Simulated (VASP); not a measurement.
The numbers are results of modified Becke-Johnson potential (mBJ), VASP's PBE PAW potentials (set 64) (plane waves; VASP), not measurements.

The input files of a VASP run:

**INCAR**
```
! general
SYSTEM =Sn
PREC   =Accurate
ENCUT  =400
LREAL  =.FALSE.
LASPH  =.TRUE.

! electronic loop
EDIFF  =1E-6
NELM   =200
ALGO   =Normal
LMAXMIX=4
LMIXTAU=.TRUE.

! smearing
ISMEAR =0
SIGMA  =0.05

! functional
METAGGA=MBJ

! ions
ISIF   =0

! output
LWAVE  =.FALSE.
LCHARG =.FALSE.
LORBIT =11
```

**KPOINTS_OPT**
```
k-points along high-symmetry lines
15
Line-mode
Reciprocal
  0.000000   0.000000   0.000000 ! GAMMA
  0.500000   0.500000   0.000000 ! S

  0.000000   0.000000   0.000000 ! GAMMA
  0.000000   0.000000   0.500000 ! Z

  0.000000   0.000000   0.000000 ! GAMMA
  0.500000   0.000000   0.000000 ! X

  0.000000   0.000000   0.000000 ! GAMMA
  0.000000   0.500000   0.000000 ! Y

  0.000000   0.000000   0.000000 ! GAMMA
  0.500000   0.000000   0.500000 ! U

  0.000000   0.000000   0.000000 ! GAMMA
  0.000000   0.500000   0.500000 ! T

  0.500000   0.500000   0.000000 ! S
  0.500000   0.500000   0.500000 ! R

  0.000000   0.000000   0.500000 ! Z
  0.500000   0.500000   0.500000 ! R
```

KPOINTS:
```
Automatic mesh
0
Gamma
4 5 5
0 0 0
```

POSCAR:
```
Sn
1
    6.4352939256     0.0000000000     0.0000000000
    0.0000000000     4.8089942344     0.0000000000
    0.0000000000     0.0000000000     4.6188079909
Sn
4
Direct
  0.9962211009   0.0000000000   0.0000000000
  0.2537788991   0.0000000000   0.5000000000
  0.4962211009   0.5000000000   0.5000000000
  0.7537788991   0.5000000000   0.0000000000
```

POTCAR, in this order: Sn_d (PBE.64 set). Program: vasp_std. Read from the step before: WAVECAR.

Output

File OUTCAR:
```
 ion  position               nearest neighbor table
   1  0.996  0.000  0.000-   2 2.84   2 2.84   4 2.87   4 2.87
   2  0.254  0.000  0.500-   1 2.84   1 2.84   3 2.87   3 2.87
   3  0.496  0.500  0.500-   4 2.84   4 2.84   2 2.87   2 2.87
   4  0.754  0.500  0.000-   3 2.84   3 2.84   1 2.87   1 2.87
  LATTYP: Found a simple orthorhombic cell.
 ALAT       =     4.6188079909
 B/A-ratio  =     1.0411764775
 C/A-ratio  =     1.3932802442
 Subroutine PRICEL returns following result:
  LATTYP: Found a body centered orthorhombic cell.
 ALAT       =     4.6188079909
 B/A-ratio  =     1.0411764775
 C/A-ratio  =     1.3932802442
 Subroutine GETGRP returns: Found  8 space group operations
The static configuration has the point symmetry C_2v.
 The point group associated with its full space group is D_2h.
The dynamic configuration has the point symmetry C_2v.
 Subroutine INISYM returns: Found  8 space group operations
 Subroutine IBZKPT returns following result:
 Found     27 irreducible k-points:

 Following reciprocal coordinates:
            Coordinates               Weight
  0.000000  0.000000  0.000000      1.000000
  0.250000  0.000000  0.000000      2.000000
  0.500000  0.000000  0.000000      1.000000
  0.000000  0.200000  0.000000      2.000000
  0.250000  0.200000  0.000000      4.000000
  0.500000  0.200000  0.000000      2.000000
  0.000000  0.400000  0.000000      2.000000
  0.250000  0.400000  0.000000      4.000000
  0.500000  0.400000  0.000000      2.000000
  0.000000  0.000000  0.200000      2.000000
  0.250000  0.000000  0.200000      4.000000
  0.500000  0.000000  0.200000      2.000000
  0.000000  0.200000  0.200000      4.000000
  0.250000  0.200000  0.200000      8.000000
  0.500000  0.200000  0.200000      4.000000
  0.000000  0.400000  0.200000      4.000000
  0.250000  0.400000  0.200000      8.000000
  0.500000  0.400000  0.200000      4.000000
  0.000000  0.000000  0.400000      2.000000
  0.250000  0.000000  0.400000      4.000000
  0.500000  0.000000  0.400000      2.000000
  0.000000  0.200000  0.400000      4.000000
  0.250000  0.200000  0.400000      8.000000
  0.500000  0.200000  0.400000      4.000000
  0.000000  0.400000  0.400000      4.000000
  0.250000  0.400000  0.400000      8.000000
  0.500000  0.400000  0.400000      4.000000
   k-points           NKPTS =     27   k-points in BZ     NKDIM =     27   number of bands    NBANDS=     33
   number of dos      NEDOS =    301   number of ions     NIONS =      4
   total plane-waves  NPLWV =  40320
   dimension x,y,z NGX =    42 NGY =   32 NGZ =   30
   dimension x,y,z NGXF=    84 NGYF=   64 NGZF=   60
   ions per type =               4
   PREC   = accura    normal or accurate (medium, high low for compatibility)
   ISTART =      1    job   : 0-new  1-cont  2-samecut
   ICHARG =      0    charge: 1-file 2-atom 10-const
   ISPIN  =      1    spin polarized calculation?
   LNONCOLLINEAR =      F non collinear calculations
   LSORBIT =      F    spin-orbit coupling
   INIWAV =      1    electr: 0-lowe 1-rand  2-diag
   ENCUT  =  400.0 eV  29.40 Ry    5.42 a.u.  10.49  7.84  7.53*2*pi/ulx,y,z
   NELM   =    200;   NELMIN=  2; NELMDL=  0     # of ELM steps
   EDIFF  = 0.1E-05   stopping-criterion for ELM
   LREAL  =      F    real-space projection
   NLSPLINE    = F    spline interpolate recip. space projectors
   LMAXMIX     =    4 max onsite mixed and CHGCAR
   VOSKOWN=      0    Vosko Wilk Nusair interpolation
   EDIFFG = 0.1E-04   stopping-criterion for IOM
   NSW    =      0    number of steps for IOM
   NBLOCK =      1;   KBLOCK =      1    inner block; outer block
   IBRION =     -1    ionic relax: 0-MD 1-quasi-New 2-CG
...
```

OSZICAR:
```
       N       E                     dE             d eps       ncg     rms          rms(c)
DAV:   1     0.117543424637E+04    0.11754E+04   -0.25552E+00  2403   0.142E+01    0.134E+00
DAV:   2     0.117525342556E+04   -0.18082E+00   -0.14799E+00  1782   0.835E+00    0.189E+00
DAV:   3     0.117531263981E+04    0.59214E-01   -0.98106E-02  2904   0.154E+00    0.192E+00
DAV:   4     0.117512868481E+04   -0.18395E+00   -0.36148E-02  2051   0.160E+00    0.224E+00
DAV:   5     0.117613616973E+04    0.10075E+01   -0.11468E-01  2225   0.359E+00    0.536E-01
DAV:   6     0.117649173106E+04    0.35556E+00   -0.85946E-02  1804   0.256E+00    0.376E-01
DAV:   7     0.117653118178E+04    0.39451E-01   -0.82309E-03  2184   0.449E-01    0.466E-01
DAV:   8     0.117657494103E+04    0.43759E-01   -0.17570E-03  2114   0.397E-01    0.498E-01
DAV:   9     0.117652281344E+04   -0.52128E-01   -0.58491E-03  2181   0.794E-01    0.305E-01
DAV:  10     0.117660621337E+04    0.83400E-01   -0.28971E-03  1905   0.353E-01    0.288E-01
DAV:  11     0.117657785933E+04   -0.28354E-01   -0.36857E-03  2453   0.668E-01    0.161E-01
DAV:  12     0.117655062229E+04   -0.27237E-01   -0.25998E-03  2167   0.548E-01    0.684E-02
DAV:  13     0.117655911725E+04    0.84950E-02   -0.90361E-04  1825   0.214E-01    0.226E-02
DAV:  14     0.117654951473E+04   -0.96025E-02   -0.22966E-04  2247   0.111E-01    0.239E-02
DAV:  15     0.117655587801E+04    0.63633E-02   -0.33275E-05  1811   0.374E-02    0.997E-03
DAV:  16     0.117655410125E+04   -0.17768E-02   -0.24642E-05  2257   0.496E-02    0.684E-03
DAV:  17     0.117655561139E+04    0.15101E-02   -0.10628E-05  1932   0.302E-02    0.353E-03
DAV:  18     0.117655547830E+04   -0.13308E-03   -0.46102E-06  1589   0.111E-02    0.383E-03
DAV:  19     0.117655407916E+04   -0.13991E-02   -0.59817E-07  1131   0.441E-03    0.163E-03
DAV:  20     0.117655383109E+04   -0.24807E-03   -0.45611E-07   946   0.465E-03    0.835E-04
DAV:  21     0.117655345579E+04   -0.37530E-03   -0.17020E-07   943   0.266E-03    0.401E-04
DAV:  22     0.117655352463E+04    0.68837E-04   -0.93376E-08   919   0.279E-03    0.329E-04
DAV:  23     0.117655347464E+04   -0.49985E-04   -0.40248E-08   927   0.143E-03    0.169E-04
DAV:  24     0.117655347904E+04    0.43946E-05   -0.19342E-08   917   0.114E-03    0.242E-04
DAV:  25     0.117655345485E+04   -0.24186E-04   -0.99377E-09   924   0.672E-04    0.223E-04
DAV:  26     0.117655345460E+04   -0.25135E-06   -0.58015E-09   916   0.460E-04
   1 F= 0.11765535E+04 E0= 0.11765536E+04  d E =-.384914E-03
       N       E                     dE             ncg
       N       E                     dE             ncg
       N       E                     dE             ncg
       N       E                     dE             ncg
       N       E                     dE             ncg
```

File OUTCAR:
```
------------------------ aborting loop because EDIFF is reached ----------------------------------------
  volume of cell :      142.94
      direct lattice vectors                 reciprocal lattice vectors
     6.435293926  0.000000000  0.000000000     0.155393058  0.000000000  0.000000000
     0.000000000  4.808994234  0.000000000     0.000000000  0.207943689  0.000000000
     0.000000000  0.000000000  4.618807991     0.000000000  0.000000000  0.216506077
 POSITION                                       TOTAL-FORCE (eV/Angst)
 -----------------------------------------------------------------------------------
      6.41098      0.00000      0.00000         0.196153      0.000000      0.000000
      1.63314      0.00000      2.30940        -0.196153     -0.000000      0.000000
      3.19333      2.40450      2.30940         0.196153      0.000000      0.000000
      4.85079      2.40450      0.00000        -0.196153     -0.000000      0.000000
 -----------------------------------------------------------------------------------
    total drift:                                0.000000     -0.000000      0.000000
  FREE ENERGIE OF THE ION-ELECTRON SYSTEM (eV)
  ---------------------------------------------------
  free  energy   TOTEN  =      1176.5534545976 eV

  energy  without entropy=     1176.5538395117  energy(sigma->0) =     1176.55364705

     CMBJ =    1.0000

     CMBJA=   -0.0120

     CMBJB=    1.0230

     CMBJE=    0.5000

    CMBJ =    1.1928

 total charge

# of ion       s       p       d       tot
------------------------------------------
    1        1.035   1.204   9.963  12.203
    2        1.035   1.204   9.963  12.203
    3        1.035   1.204   9.963  12.203
    4        1.035   1.204   9.963  12.203
--------------------------------------------------
tot          4.141   4.817  39.853  48.811
```
(Selected blocks of OUTCAR.)

File OUTCAR:
```
 val. band max:        5.2786353559   @ k =   0.0000   0.0000   0.0000

 cond. band min:       5.3404717085   @ k =   0.0000   0.0000   0.0000


 Fermi energy:         5.3095535108

 k-point     1 :       0.0000    0.0000    0.0000
  band No.  band energies     occupation
      1     -16.9860      2.00000
      2     -16.9582      2.00000
      3     -16.9516      2.00000
      4     -16.9408      2.00000
      5     -16.9110      2.00000
      6     -16.8550      2.00000
      7     -16.8482      2.00000
      8     -16.8422      2.00000
      9     -16.8341      2.00000
     10     -16.7107      2.00000
     11     -16.7104      2.00000
     12     -16.6879      2.00000
     13     -16.6560      2.00000
     14     -16.6412      2.00000
     15     -16.6036      2.00000
     16     -16.5993      2.00000
     17     -16.5981      2.00000
     18     -16.5766      2.00000
     19     -16.5739      2.00000
     20     -16.5509      2.00000
     21      -5.0582      2.00000
     22      -2.0912      2.00000
     23      -1.9740      2.00000
     24       2.5667      2.00000
     25       2.9329      2.00000
     26       4.5542      2.00000
     27       4.9593      2.00000
     28       5.2786      1.61815
     29       5.3405      0.38185
     30       5.9575      0.00000
     31       6.4872      0.00000
     32       7.3784      0.00000
     33       7.3806      0.00000

 k-point     2 :       0.2500    0.0000    0.0000
  band No.  band energies     occupation
      1     -16.9814      2.00000
      2     -16.9571      2.00000
      3     -16.9522      2.00000
      4     -16.9383      2.00000
      5     -16.9191      2.00000
      6     -16.8903      2.00000
      7     -16.8376      2.00000
      8     -16.8370      2.00000
      9     -16.7743      2.00000
     10     -16.7628      2.00000
     11     -16.7326      2.00000
     12     -16.6589      2.00000
     13     -16.6423      2.00000
     14     -16.6302      2.00000
     15     -16.6189      2.00000
...
```

mBJ is a potential without an energy functional, so only the levels count. The valence and conduction band edges in the log are those of the coarse k-mesh alone and don't show a true gap: with the high-symmetry lines included, this strained cell comes out as a metal. Unless said otherwise, spin-orbit coupling is left out, though it shifts the bands of the heavy elements here.

The compound is Sn in the diamond structure, grey tin, stable below 13 °C. This cell is strained to an orthorhombic one: its edges are no longer in the ratio √2 : 1 : 1 that the cubic crystal has along these axes.
